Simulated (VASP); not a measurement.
# HfGe (P4/mmm) in VASP: further runs

The runs below take HfGe through single point, with PBE0(alpha).

Everything below comes from runs of VASP 6.6.1. Logs are shortened: lines on timing, memory, paths and dates and some standing lists are left out, and cuts for length are marked.

## 1. The structure

The structure is tetragonal, space group P4/mmm (No. 123). Conventional cell: a = 3.220 Å, b = 3.220 Å, c = 4.108 Å, α = 90.00°, β = 90.00°, γ = 90.00°. Hf (site symmetry 4/mmm) has 4 Ge at 2.28 Å as nearest neighbours. Around Ge (site symmetry 4/mmm) lie 4 Hf at 2.28 Å.

The cell was built by a generator and needn't be a form met in nature.

## 2. Single point, PBE0(alpha)

File POSCAR:

```
HfGe
1.0
    3.2196660000      0.0000000000      0.0000000000
    0.0000000000      3.2196660000      0.0000000000
    0.0000000000      0.0000000000      4.1084277000
Hf Ge
1 1
Direct
    0.5000000000      0.5000000000      0.0000000000
    0.0000000000      0.0000000000      0.0000000000
```

File INCAR.step1:

```
ALGO     = Normal         # electronic algorithm
EDIFF    = 1E-5           # SCF threshold, eV
ENCUT    = 520            # plane-wave cutoff, eV
GGA      = PE             # functional
ISIF     = 2              # what is computed and relaxed
ISMEAR   = -1             # smearing method
LASPH    = T              # aspherical terms in the spheres
LCHARG   = F              # write CHGCAR
LREAL    = F              # projectors in reciprocal space
LWAVE    = T              # write WAVECAR
NBANDS   = 19             # bands
NELM     = 60             # most SCF steps
PREC     = Accurate       # precision mode
SIGMA    = 0.05           # smearing width, eV
```

File INCAR.step2:

```
AEXX     = 0.3            # exact-exchange fraction
ALGO     = Normal         # electronic algorithm
EDIFF    = 1E-6           # SCF threshold, eV
ENCUT    = 520            # plane-wave cutoff, eV
GGA      = PE             # functional
HFRCUT   = -1           
ISIF     = 2              # what is computed and relaxed
ISMEAR   = -1             # smearing method
ISTART   = 1            
LASPH    = T              # aspherical terms in the spheres
LCHARG   = F              # write CHGCAR
LHFCALC  = T              # exact exchange
LREAL    = F              # projectors in reciprocal space
LWAVE    = F              # write WAVECAR
NBANDS   = 19             # bands
NELM     = 60             # most SCF steps
PREC     = Accurate       # precision mode
PRECFOCK = Fast         
SIGMA    = 0.05           # smearing width, eV
```

File KPOINTS:

```
k-points
0
Gamma
  4 4 4
```

Potentials or basis: VASP PAW PBE potentials, release 64 (Hf_pv, Ge_d).

Started as:

```
> cat potpaw_PBE.64/Hf_pv/POTCAR potpaw_PBE.64/Ge_d/POTCAR > POTCAR
> cp INCAR.step1 INCAR
> mpirun -np 1 vasp_std > vasp.out
> cp INCAR.step2 INCAR
> mpirun -np 1 vasp_std > vasp.out
```

OUTCAR:

```text
AEXX = 0.3
   EDIFF = 1E-6
   ENCUT = 520
   GGA = PE
   ISIF = 2
   ISMEAR = -1
   ISTART = 1
   LASPH = T
   LHFCALC = T
   LREAL = F
   NELM = 60
   PREC = Accurate
   PRECFOCK = Fast

 ion  position               nearest neighbor table
   1  0.500  0.500  0.000-   2 2.28   2 2.28   2 2.28   2 2.28
   2  0.000  0.000  0.000-   1 2.28   1 2.28   1 2.28   1 2.28

  LATTYP: Found a simple tetragonal cell.
 ALAT       =     3.2196660000
 C/A-ratio  =     1.2760415832

  Lattice vectors:

 A1 = (   3.2196660000,   0.0000000000,   0.0000000000)
 A2 = (   0.0000000000,   3.2196660000,   0.0000000000)
 A3 = (   0.0000000000,   0.0000000000,   4.1084277000)

Analysis of symmetry for initial positions (statically):
=====================================================================
 Subroutine PRICEL returns:
 Original cell was already a primitive cell.

 Routine SETGRP: Setting up the symmetry group for a
 simple tetragonal supercell.

 Subroutine GETGRP returns: Found 16 space group operations
 (whereof 16 operations were pure point group operations)
 out of a pool of 16 trial point group operations.

The static configuration has the point symmetry D_4h.

Analysis of symmetry for dynamics (positions and initial velocities):
=====================================================================
 Subroutine PRICEL returns:
 Original cell was already a primitive cell.

 Routine SETGRP: Setting up the symmetry group for a
 simple tetragonal supercell.

 Subroutine GETGRP returns: Found 16 space group operations
 (whereof 16 operations were pure point group operations)
 out of a pool of 16 trial point group operations.

The dynamic configuration has the point symmetry D_4h.

 Subroutine INISYM returns: Found 16 space group operations
 (whereof 16 operations are pure point group operations),
 and found     1 'primitive' translations

----------------------------------------------------------------------------------------

                                     Primitive cell

  volume of cell :      42.5890

  direct lattice vectors                    reciprocal lattice vectors
     3.219666000  0.000000000  0.000000000     0.310591223  0.000000000  0.000000000
[... 81 lines left out ...]
   EDIFFG = 0.1E-04   stopping-criterion for IOM
   NSW    =      0    number of steps for IOM
   IBRION =     -1    ionic relax: 0-MD 1-quasi-New 2-CG
   NFREE  =      0    steps in history (QN), initial steepest desc. (CG)
   ISIF   =      2    stress and relaxation
   ISYM   =      3    0-nonsym 1-usesym 2-fastsym
   POTIM  = 0.5000    time-step for ionic-motion
   TEBEG  =    0.0;   TEEND  =   0.0 temperature during run
   PSTRESS=    0.0 pullay stress
   NELECT =      24.0000    total number of electrons
   NUPDOWN=      -1.0000    fix difference up-down
   EMIN   =  10.00;   EMAX   =-10.00  energy-range for DOS
   EFERMI =   0.00;   METHOD = LEGACY
   ISMEAR =    -1;   SIGMA  =   0.05  broadening in eV -4-tet -1-fermi 0-gaus
   EFERMI_NEDOS =   21; number of points for ismear=-14 and -15
   IALGO  =     38    algorithm
   IMIX   =      1    mixing-type and parameters
     AMIX     =   0.40;   BMIX     =  1.00
     AMIX_MAG =   1.60;   BMIX_MAG =  1.00
  volume/ion in A,a.u.               =      21.29       143.70
  Fermi-wavevector in a.u.,A,eV,Ry     =   1.352216  2.555318 24.878100  1.828489
  Thomas-Fermi vector in A             =   2.479573
   LORBIT       =      0    0 simple, 1 ext, 2 COOP (PROOUT), +10 PAW based schemes
   GGA     = PE    functional components
   LHFCALC =     T    Hartree Fock is set to
   PRECFOCK=fast      Normal, Fast or Accurate (Low or Medium for compatibility)
   ENCUT4O =  -1.0   cutoff for four orbital integrals eV
   NKREDX  =     1    reduce k-point grid by
   NKREDY  =     1    reduce k-point grid by
   NKREDZ  =     1    reduce k-point grid by
   AEXX    =    0.3000 exact exchange contribution
   HFSCREEN=    0.0000 screening length (either q_TF or 0.3 A-1)
   HFSCREENC=   0.0000 screening length for correlation (either q_TF or 0.3 A-1)
   ENCUTFOCK=  -1.0 apply spherical cutoff to Coloumb kernel
   IVDW    =     0    specifies the selected vdW correction
   LEPSILON=     F    determine dielectric tensor
   LRPA    =     F    only Hartree local field effects (RPA)
 non-spin polarized calculation
  energy-cutoff  :      520.00
  volume of cell :       42.59
 maximum number of plane-waves:      1171
 NGX is ok and might be reduce to    24
  NGX = 14; NGY = 14; NGZ = 18

 number of electron      23.9999991 magnetization

 Free energy of the ion-electron system (eV)
  ---------------------------------------------------
  ext. energy  EPLUGINS =         0.00000000
  ---------------------------------------------------
  free energy    TOTEN  =       -15.13108022 eV

  energy without entropy =      -15.12756469  energy(sigma->0) =      -15.12932245

 E-fermi :   4.7218     XC(G=0):  -7.8070

 val. band max:        3.8761618482   @ k =   0.5000   0.5000   0.5000
 cond. band min:       4.7767645264   @ k =   0.2500   0.2500   0.0000
 fundamental gap:      0.9006026782
 Fermi energy:         4.7218302192

 k-point     1 :       0.0000    0.0000    0.0000
  band No.  band energies     occupation
      1     -28.9540      2.00000
      2     -28.5438      2.00000
      3     -28.5438      2.00000
      4     -23.4119      2.00000
      5     -23.3418      2.00000
      6     -23.2872      2.00000
[... 373 lines left out ...]
      6     -23.2516      2.00000
[... 11 lines left out ...]
     18      13.1050      0.00000
     19      16.5662      0.00000

------------------------ aborting loop because EDIFF is reached ----------------------------------------

  FORCE on cell =-STRESS in cart. coord.  units (eV):
  Direction    XX          YY          ZZ          XY          YZ          ZX
  --------------------------------------------------------------------------------------
  -------------------------------------------------------------------------------------
  Total       24.0826998     24.0826998      0.2379854      0.0000000      0.0000000      0.0000000
  in kB      905.9796913    905.9796913      8.9528979      0.0000000      0.0000000      0.0000000
  external PRESSURE =     606.9707602 kB  Pullay stress =       0.0000000 kB

 VOLUME and BASIS-vectors are now :
 -----------------------------------------------------------------------------
  energy-cutoff  :      520.00
  volume of cell :       42.59
      direct lattice vectors                 reciprocal lattice vectors
     3.219666000  0.000000000  0.000000000     0.310591223  0.000000000  0.000000000
     0.000000000  3.219666000  0.000000000     0.000000000  0.310591223  0.000000000
     0.000000000  0.000000000  4.108427700     0.000000000  0.000000000  0.243402117

 POSITION                                       TOTAL-FORCE (eV/Angst)
 -----------------------------------------------------------------------------------
      1.60983      1.60983      0.00000         0.000000      0.000000      0.000000
      0.00000      0.00000      0.00000         0.000000      0.000000      0.000000
 -----------------------------------------------------------------------------------
    total drift:                               -0.000000      0.000001     -0.000002

  FREE ENERGIE OF THE ION-ELECTRON SYSTEM (eV)
  ---------------------------------------------------
  free  energy   TOTEN  =       -15.1310802233 eV

  energy  without entropy=      -15.1275646852  energy(sigma->0) =      -15.12932245
```

OUTCAR.step1:

```text
EDIFF = 1E-5
   ENCUT = 520
   GGA = PE
   ISIF = 2
   ISMEAR = -1
[... 610 lines left out ...]
 -----------------------------------------------------------------------------------
      1.60983      1.60983      0.00000         0.000000      0.000000      0.000000
      0.00000      0.00000      0.00000         0.000000      0.000000      0.000000
 -----------------------------------------------------------------------------------
    total drift:                                0.000000     -0.000000     -0.000000

  FREE ENERGIE OF THE ION-ELECTRON SYSTEM (eV)
  ---------------------------------------------------
  free  energy   TOTEN  =       -10.4082282325 eV

  energy  without entropy=      -10.4012127798  energy(sigma->0) =      -10.40472051
```

OSZICAR.step1:

```text
N       E                     dE             d eps       ncg     rms          rms(c)
DAV:   1     0.177144892767E+03    0.17714E+03   -0.13017E+04   753   0.285E+03
DAV:   2     0.935263718851E+01   -0.16779E+03   -0.16224E+03   692   0.570E+02
DAV:   3    -0.115525925561E+02   -0.20905E+02   -0.20738E+02   818   0.120E+02
DAV:   4    -0.122052842473E+02   -0.65269E+00   -0.65212E+00   808   0.231E+01
DAV:   5    -0.122156836850E+02   -0.10399E-01   -0.10397E-01   813   0.325E+00    0.810E+01
DAV:   6    -0.108451494966E+02    0.13705E+01   -0.12715E+00   961   0.151E+01    0.480E+01
DAV:   7    -0.104587907832E+02    0.38636E+00   -0.18356E+00   859   0.784E+00    0.551E+00
DAV:   8    -0.104081106712E+02    0.50680E-01   -0.19591E-01   937   0.465E+00    0.304E+00
DAV:   9    -0.104084413896E+02   -0.33072E-03   -0.68014E-03   879   0.635E-01    0.330E-01
DAV:  10    -0.104082785025E+02    0.16289E-03   -0.14427E-03   870   0.789E-01    0.240E-01
DAV:  11    -0.104082292640E+02    0.49238E-04   -0.16424E-04   941   0.145E-01    0.319E-02
DAV:  12    -0.104082282325E+02    0.10315E-05   -0.27440E-05   730   0.942E-02
   1 F= -.10408228E+02 E0= -.10404721E+02  d E =-.701545E-02
```

It took 23 min on 1 thread of AMD EPYC, shared host; peak memory 0.14 GiB.

Results:

```yaml
Free_energy: -15.1311 eV
Pressure: 60.7 GPa
Band_gap_on_the_k_mesh: none (metal or under the smearing width)
```

Levels at points of the mesh, in eV from the Fermi level:
```csv
k point,band 10,band 11,band 12,band 13,band 14,band 15
"(0.00, 0.00, 0.00)",-2.66,-2.16,-0.85,4.00,4.55,4.55
"(0.50, 0.00, 0.00)",-7.36,-3.31,-3.00,0.53,5.13,6.17
"(0.50, 0.50, 0.00)",-1.81,-1.81,1.43,1.43,1.84,3.38
"(0.00, 0.00, 0.50)",-4.87,-2.54,3.83,3.91,3.91,4.03
"(0.50, 0.00, 0.50)",-6.95,-4.94,-3.23,2.17,4.58,4.64
"(0.50, 0.50, 0.50)",-0.95,-0.95,-0.85,-0.85,1.00,5.26
```

Caveat: the k mesh is coarse (spacing up to 0.49 Å⁻¹), so the values aren't converged, least of all with exact exchange; the pressure on the cell as given is tens of GPa; the PAW data sets were made with another functional, which shifts forces and pressure a little.

(Continued in part 2 of 2.)
